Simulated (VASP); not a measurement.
OSZICAR of a VASP run on TlCl (CsCl type):

**OSZICAR**
```
       N       E                     dE             d eps       ncg     rms          rms(c)
DAV:   1     0.102171160038E+03    0.10217E+03   -0.98218E+03   584   0.123E+03
DAV:   2    -0.120180091772E+01   -0.10337E+03   -0.10121E+03   692   0.255E+02
DAV:   3    -0.605894952057E+01   -0.48571E+01   -0.48489E+01   602   0.484E+01
DAV:   4    -0.609607231005E+01   -0.37123E-01   -0.37120E-01   680   0.513E+00
DAV:   5    -0.609655524455E+01   -0.48293E-03   -0.48293E-03   632   0.582E-01    0.296E+00
DAV:   6    -0.555693935149E+01    0.53962E+00   -0.10030E+00   628   0.542E+00    0.213E+00
DAV:   7    -0.551202350159E+01    0.44916E-01   -0.26418E-01   572   0.244E+00    0.135E+00
DAV:   8    -0.551644292451E+01   -0.44194E-02   -0.44977E-02   596   0.153E+00    0.264E-01
DAV:   9    -0.551579511093E+01    0.64781E-03   -0.54294E-03   680   0.374E-01    0.167E-01
DAV:  10    -0.551663229494E+01   -0.83718E-03   -0.18731E-03   578   0.265E-01    0.615E-02
DAV:  11    -0.551663474184E+01   -0.24469E-05   -0.48230E-05   700   0.517E-02    0.188E-02
DAV:  12    -0.551663998175E+01   -0.52399E-05   -0.16237E-05   596   0.293E-02    0.481E-03
DAV:  13    -0.551664032987E+01   -0.34812E-06   -0.87055E-06   620   0.152E-02
   1 F= -.55166403E+01 E0= -.55166403E+01  d E =-.551664E+01
```

Q: Which electronic solver shows in the log?

A: It is blocked Davidson (ALGO = Normal, or the opening steps of other solvers). The INCAR had ALGO = Normal.

Q: Can the final energy be trusted as converged?

A: The calculation finished and met its thresholds. It stopped with EDIFF = 1E-6, NELM = 100, NSW = 60 and EDIFFG = -0.01 after 1 ionic step (RPBE GGA, plane waves, VASP's PBE PAW potentials (set 64)).

The compound is TlCl in the CsCl type structure. It was relaxed first, which changed the volume by +16 %. The start is the result of an earlier pass.
